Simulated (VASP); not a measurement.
# CaPt2 (C2) in VASP: further runs

Runs on CaPt2. Level: PBE. Tasks: single point, relaxation of cell and atoms.

Everything below comes from runs of VASP 6.6.1. Logs are shortened: lines on timing, memory, paths and dates and some standing lists are left out, and cuts for length are marked.

## (1) The cell of the first run

It takes space group C2 (No. 5, monoclinic). The conventional cell has a = 9.363 Å, b = 3.384 Å, c = 7.797 Å, α = 90.00°, β = 119.46°, γ = 90.00°. Within 3.4 Å of Ca (site symmetry 1) lie 8 Pt at 2.54 to 2.82 Å and 3 Ca at 3.01 to 3.38 Å. Pt (site symmetry 1) has 10 Pt at 2.45 to 3.80 Å and 3 Ca at 2.54 to 2.82 Å within 3.8 Å. Within 3.8 Å of Pt (site symmetry 1) lie 5 Ca at 2.67 to 2.75 Å and 10 Pt at 2.98 to 3.80 Å.

## (2) Single point, PBE

The input, INCAR:

```
SYSTEM = CaPt2
PREC = Accurate
ENCUT = 520
EDIFF = 1E-7
ISMEAR = 0
SIGMA = 0.1
LREAL = .FALSE.
LASPH = .TRUE.
NELM = 100
ALGO = Normal
ISIF = 2
LWAVE = .FALSE.
LCHARG = .TRUE.
GGA = PE
LELF = .TRUE.
LVHAR = .TRUE.
NBANDS = 39
```

The input, KPOINTS:

```
Automatic mesh
0
G
  6 6 4
  0 0 0
```

The input, POSCAR:

```
CaPt2
1.0
    4.6814350595     -1.6922109439      0.0000000000
    4.6814350595      1.6922109439      0.0000000000
   -3.8346341516      0.0000000000      6.7887462535
Ca Pt
2 4
Direct
    0.8444000000      0.8444000000      0.3044000000
    0.1556000000      0.1556000000      0.6956000000
    0.0729000000      0.2069000000      0.0257000000
    0.7931000000      0.9271000000      0.9743000000
    0.6068000000      0.5828000000      0.3928000000
    0.4172000000      0.3932000000      0.6072000000
```

Potentials or basis: VASP PAW PBE potentials, release 64 (Ca_sv, Pt).

Started as:

```sh
cat potpaw_PBE.64/Ca_sv/POTCAR potpaw_PBE.64/Pt/POTCAR > POTCAR
mpirun -np 1 vasp_std > vasp.out
```

OUTCAR:

```text
SYSTEM = CaPt2
   PREC = Accurate
   ENCUT = 520
   EDIFF = 1E-7
   ISMEAR = 0
   LREAL = .FALSE.
   LASPH = .TRUE.
   NELM = 100
   ISIF = 2
   GGA = PE

 ion  position               nearest neighbor table
   1  0.844  0.844  0.304-   3 2.54   4 2.66   5 2.67   6 2.70   5 2.72   5 2.74   6 2.75   3 2.82
                             2 3.01
   2  0.156  0.156  0.696-   4 2.54   3 2.66   6 2.67   5 2.70   6 2.72   6 2.74   5 2.75   4 2.82
                             1 3.01
   3  0.073  0.207  0.026-   4 2.45   1 2.54   2 2.66   1 2.82   4 2.84   4 2.84   6 3.23   5 3.40

   4  0.793  0.927  0.974-   3 2.45   2 2.54   1 2.66   2 2.82   3 2.84   3 2.84   5 3.23   6 3.40

   5  0.607  0.583  0.393-   1 2.67   2 2.70   1 2.72   1 2.74   2 2.75   6 2.98   6 3.05   6 3.05
                             4 3.23   3 3.40
   6  0.417  0.393  0.607-   2 2.67   1 2.70   2 2.72   2 2.74   1 2.75   5 2.98   5 3.05   5 3.05
                             3 3.23   4 3.40

  LATTYP: Found a base centered monoclinic cell.
 ALAT       =     9.3628701190
 B/A-ratio  =     0.3614726942
 C/A-ratio  =     0.8327457255
 COS(beta)  =    -0.4918158544

  Lattice vectors:

 A1 = (   4.6814350595,  -1.6922109439,   0.0000000000)
 A2 = (   4.6814350595,   1.6922109439,   0.0000000000)
 A3 = (  -3.8346341516,   0.0000000000,   6.7887462535)

Analysis of symmetry for initial positions (statically):
=====================================================================
 Subroutine PRICEL returns:
 Original cell was already a primitive cell.

 Routine SETGRP: Setting up the symmetry group for a
 base centered monoclinic supercell.

 Subroutine GETGRP returns: Found  2 space group operations
 (whereof  2 operations were pure point group operations)
 out of a pool of  4 trial point group operations.

The static configuration has the point symmetry C_2 .

Analysis of symmetry for dynamics (positions and initial velocities):
=====================================================================
 Subroutine PRICEL returns:
 Original cell was already a primitive cell.

 Routine SETGRP: Setting up the symmetry group for a
 base centered monoclinic supercell.

 Subroutine GETGRP returns: Found  2 space group operations
 (whereof  2 operations were pure point group operations)
 out of a pool of  4 trial point group operations.

The dynamic configuration has the point symmetry C_2 .

 Subroutine INISYM returns: Found  2 space group operations
 (whereof  2 operations are pure point group operations),
 and found     1 'primitive' translations

[... 107 lines left out ...]
   NFREE  =      0    steps in history (QN), initial steepest desc. (CG)
   ISIF   =      2    stress and relaxation
   ISYM   =      2    0-nonsym 1-usesym 2-fastsym
   POTIM  = 0.5000    time-step for ionic-motion
   TEBEG  =    0.0;   TEEND  =   0.0 temperature during run
   PSTRESS=    0.0 pullay stress
   NELECT =      60.0000    total number of electrons
   NUPDOWN=      -1.0000    fix difference up-down
   EMIN   =  10.00;   EMAX   =-10.00  energy-range for DOS
   EFERMI =   0.00;   METHOD = LEGACY
   ISMEAR =     0;   SIGMA  =   0.10  broadening in eV -4-tet -1-fermi 0-gaus
   EFERMI_NEDOS =   21; number of points for ismear=-14 and -15
   IALGO  =     38    algorithm
   IMIX   =      4    mixing-type and parameters
     AMIX     =   0.40;   BMIX     =  1.00
     AMIX_MAG =   1.60;   BMIX_MAG =  1.00
  volume/ion in A,a.u.               =      17.93       120.98
  Fermi-wavevector in a.u.,A,eV,Ry     =   1.347641  2.546672 24.710035  1.816136
  Thomas-Fermi vector in A             =   2.475375
   LORBIT       =      0    0 simple, 1 ext, 2 COOP (PROOUT), +10 PAW based schemes
   GGA     = PE    functional components
   LHFCALC =     F    Hartree Fock is set to
   AEXX    =    0.0000 exact exchange contribution
   IVDW    =     0    specifies the selected vdW correction
   LEPSILON=     F    determine dielectric tensor
   LRPA    =     F    only Hartree local field effects (RPA)
 non-spin polarized calculation
 Gauss-broadening in eV      SIGMA  =   0.10
  energy-cutoff  :      520.00
  volume of cell :      107.56
 maximum number of plane-waves:      2922
 NGX is ok and might be reduce to    40
   NGX = 19   NGY = 19   NGZ = 29

 number of electron      60.0000003 magnetization

 Free energy of the ion-electron system (eV)
  ---------------------------------------------------
  ext. energy  EPLUGINS =         0.00000000
  ---------------------------------------------------
  free energy    TOTEN  =       -27.13751349 eV

  energy without entropy =      -27.12238866  energy(sigma->0) =      -27.12995108

 E-fermi :   7.1781     XC(G=0): -11.8140

 val. band max:        7.1646471952   @ k =  -0.3333   0.5000   0.2500
 cond. band min:       7.1874862840   @ k =   0.5000   0.0000   0.5000
 fundamental gap:      0.0228390889
 Fermi energy:         7.1780993554

 k-point     1 :       0.0000    0.0000    0.0000
  band No.  band energies     occupation
      1     -31.7018      2.00000
      2     -31.6332      2.00000
      3     -13.2545      2.00000
      4     -12.9654      2.00000
      5     -12.8879      2.00000
      6     -12.7664      2.00000
[... 997 lines left out ...]
     38      12.3399      0.00000
     39      12.8452      0.00000

 [... further k-points ...]

------------------------ aborting loop because EDIFF is reached ----------------------------------------

  FORCE on cell =-STRESS in cart. coord.  units (eV):
  Direction    XX          YY          ZZ          XY          YZ          ZX
  --------------------------------------------------------------------------------------
  -------------------------------------------------------------------------------------
  Total       14.0129655      7.7632909     16.8091136      0.0000000      0.0000000      1.2750649
  in kB      208.7312913    115.6387449    250.3815483      0.0000000      0.0000000     18.9928347
  external PRESSURE =     191.5838615 kB  Pullay stress =       0.0000000 kB

 VOLUME and BASIS-vectors are now :
 -----------------------------------------------------------------------------
  energy-cutoff  :      520.00
  volume of cell :      107.56
      direct lattice vectors                 reciprocal lattice vectors
     4.681435060 -1.692210944  0.000000000     0.106804857 -0.295471437  0.060328894
     4.681435060  1.692210944  0.000000000     0.106804857  0.295471437  0.060328894
    -3.834634152  0.000000000  6.788746254     0.000000000  0.000000000  0.147302604

 POSITION                                       TOTAL-FORCE (eV/Angst)
 -----------------------------------------------------------------------------------
      6.73874      0.00000      2.06649        -0.629764      0.402899      0.039864
     -1.21051      0.00000      4.72225         0.629764      0.402899     -0.039864
      1.21132      0.22676      0.17447         0.830717     -0.493948     -1.104095
      4.31692      0.22676      6.61428        -0.830717     -0.493948      1.104095
      4.06279     -0.04061      2.66662         1.353348      0.091049     -0.836797
      1.46545     -0.04061      4.12213        -1.353348      0.091049      0.836797
 -----------------------------------------------------------------------------------
    total drift:                                0.000000     -0.000269     -0.000000

  FREE ENERGIE OF THE ION-ELECTRON SYSTEM (eV)
  ---------------------------------------------------
  free  energy   TOTEN  =       -27.1375134886 eV

  energy  without entropy=      -27.1223886646  energy(sigma->0) =      -27.12995108
```

stdout:

```text
POSCAR found type information on POSCAR CaPt
 POSCAR found :  2 types and       6 ions
 scaLAPACK will be used
 LDA part: xc-table for (Slater+PW92), standard interpolation
 POSCAR, INCAR and KPOINTS ok, starting setup
 FFT: planning ... GRIDC
 FFT: planning ... GRID_SOFT
 FFT: planning ... GRID
 WAVECAR not read
 entering main loop
```

Wall time 3.2 min (1 thread of Intel Xeon 6975P-C (Granite Rapids), shared host); peak memory 0.37 GiB.

What came out:

* Free energy: -27.1375 eV
* Pressure: 19.2 GPa
* Largest force: 1.594 eV/Å
* Band gap on the k mesh: zero (bands 30 and 31 overlap by 0.56 eV)

Forces on the atoms (eV/Å):
```
Ca  -0.630  0.403  0.040
Ca   0.630  0.403 -0.040
Pt   0.831 -0.494 -1.104
Pt  -0.831 -0.494  1.104
Pt   1.353  0.091 -0.837
Pt  -1.353  0.091  0.837
```

Caveat: the cell stands under pressure; spin-orbit coupling is left out, which moves the levels of the heavy elements; forces of over 1 eV/Å act on the atoms, so gaps and moduli don't describe the material at rest.

## (3) Relaxation of cell and atoms, PBE

The input, INCAR:

```
PREC     = Accurate       # precision mode
ENCUT    = 600            # plane-wave cutoff, eV
EDIFF    = 1E-6           # SCF threshold, eV
ISMEAR   = 0              # smearing method
SIGMA    = 0.1            # smearing width, eV
LREAL    = F              # projectors in reciprocal space
LASPH    = T              # aspherical terms in the spheres
NELM     = 100            # most SCF steps
ALGO     = Normal         # electronic algorithm
ISIF     = 3              # what is computed and relaxed
LWAVE    = F              # write WAVECAR
LCHARG   = F              # write CHGCAR
GGA      = PE             # functional
IBRION   = 2              # ionic algorithm
NSW      = 90             # ionic steps
EDIFFG   = -0.04          # ionic threshold
```

The input, KPOINTS:

```
regular mesh
0
Gamma
  6 6 4
```

POSCAR is that of step 2.

Potentials or basis: VASP PAW PBE potentials, release 64 (Ca_sv, Pt).

Started as:

```sh
cat potpaw_PBE.64/Ca_sv/POTCAR potpaw_PBE.64/Pt/POTCAR > POTCAR
mpirun -np 1 vasp_std > vasp.out
```

Wall time 66 min (1 thread of Intel Xeon 6975P-C (Granite Rapids), shared host); peak memory 0.47 GiB.

It converged, with:

| Item | Value |
| --- | --- |
| Free energy | -31.2435 eV |
| Relaxed volume | 19.19 Å³/atom |
| Relaxed cell | a = 5.296 Å, b = 5.296 Å, c = 10.462 Å, α = 130.35°, β = 130.35°, γ = 32.06° |
| Space group after relaxing (to 0.1 Å) | C2/m (No. 12) |
| Energy gained by relaxing | 684.1 meV/atom |
| Ionic steps | 35 |
| Pressure after relaxing | -0.2 GPa |
| Largest force after relaxing | 0.026 eV/Å |
| Band gap on the k mesh | zero (bands 30 and 31 overlap by 1.48 eV) |

Forces in eV/Å, atoms in the order of the input:
```
Ca  -0.005  0.005  0.004
Ca   0.005  0.005 -0.004
Pt   0.000  0.002  0.002
Pt   0.000  0.002 -0.002
Pt  -0.018 -0.008  0.017
Pt   0.018 -0.008 -0.017
```

Stress tensor (GPa, compression positive):
```
-0.01  0.00 -0.02
 0.00 -0.30  0.00
-0.02  0.00 -0.23
```

Step by step:
| step | energy change (eV) | largest force (eV/Å) | pressure (GPa) | volume (Å³) |
| --- | --- | --- | --- | --- |
| 1 | 0.0000 | 1.5937 | 19.23 | 107.56 |
| 2 | -0.8466 | 0.6360 | -8.91 | 144.47 |
| 3 | -1.2868 | 0.8852 | -2.19 | 128.34 |
| 4 | -1.7688 | 0.6914 | -2.59 | 127.24 |
| 5 | -2.6451 | 0.7569 | -0.55 | 121.96 |
| 6 | -2.8482 | 0.7356 | -0.38 | 120.57 |
| 7 | -2.8522 | 0.7352 | -0.26 | 120.33 |
| 8 | -3.0173 | 0.5730 | -0.84 | 119.99 |
| 9 | -3.2008 | 0.3804 | -1.14 | 119.02 |
| 10 | -3.2118 | 0.4358 | -0.99 | 118.69 |
| 11 | -3.2633 | 0.4782 | 0.65 | 116.97 |
| 12 | -3.2761 | 0.5292 | 2.17 | 115.58 |
| 13 | -3.3122 | 0.4908 | 1.56 | 116.18 |
| 14 | -3.3760 | 0.8425 | -0.10 | 117.89 |
| 15 | -3.3830 | 1.0557 | -0.74 | 118.62 |
| 16 | -3.4423 | 0.9343 | -1.40 | 118.71 |
| 17 | -3.5997 | 0.6040 | -3.03 | 118.87 |
| 18 | -3.8446 | 0.5447 | -4.03 | 118.75 |
| 19 | -2.2177 | 5.2239 | 12.48 | 116.72 |
| 20 | -3.8213 | 0.6200 | -3.55 | 118.71 |
| 21 | -3.7102 | 1.3830 | 0.26 | 117.98 |
| 22 | -3.8410 | 0.6275 | -3.20 | 118.60 |
| 23 | -3.9126 | 0.5765 | 1.14 | 114.79 |
| 24 | -3.9146 | 0.5101 | 0.47 | 115.29 |
| 25 | -3.9708 | 0.4554 | 0.58 | 115.03 |
| 26 | -4.0348 | 0.5039 | 1.44 | 114.23 |
| 27 | -4.0714 | 0.2236 | -1.26 | 116.57 |
| 28 | -4.0716 | 0.2067 | -1.43 | 116.74 |
| 29 | -4.0972 | 0.1368 | -0.20 | 115.31 |
| 30 | -4.0984 | 0.1538 | 0.14 | 114.95 |
| 31 | -4.1014 | 0.0677 | 0.02 | 115.01 |
| 32 | -4.1021 | 0.0665 | -0.06 | 115.06 |
| 33 | -4.1034 | 0.0618 | 0.05 | 114.96 |
| 34 | -4.1040 | 0.0604 | 0.19 | 114.82 |
| 35 | -4.1047 | 0.0260 | -0.18 | 115.15 |

Final structure:
```
Ca Pt
1.0
     5.00827   -1.46268   -0.91089
     5.00827    1.46268   -0.91089
    -5.54950    0.00000    8.86855
Ca Pt
2 4
Direct
  0.75879 0.79317 0.25833
  0.20683 0.24121 0.74167
  0.06376 0.10043 0.92172
  0.89957 0.93624 0.07828
  0.58214 0.62110 0.38120
  0.37890 0.41786 0.61880
```

Levels at points of the mesh, in eV from the Fermi level:
```
           k point  band 26  band 27  band 28  band 29  band 30  band 31  band 32  band 33  band 34  band 35
(0.00, 0.00, 0.00)    -1.14    -1.13    -0.83    -0.59    -0.32     0.17     1.01     1.26     1.45     1.86
(0.50, 0.00, 0.00)    -0.86    -0.70    -0.63     1.03     1.11     1.41     1.50     1.53     1.85     3.55
(0.50, 0.50, 0.00)    -1.44    -1.29    -0.60    -0.47    -0.42    -0.26     0.13     1.02     1.85     2.21
(0.00, 0.00, 0.50)    -1.33    -1.20    -0.94    -0.18    -0.10    -0.05     0.21     1.22     1.38     2.05
(0.50, 0.00, 0.50)    -1.05    -0.49    -0.03     0.57     1.00     1.25     1.30     1.89     2.89     3.24
(0.50, 0.50, 0.50)    -1.35    -1.14    -1.06    -0.52    -0.18    -0.01     0.11     0.40     0.59     2.35
```

Caveat: a cell axis changed by over 15 % at a fixed basis, so the end point is rough; spin-orbit coupling is left out, which moves the levels of the heavy elements.
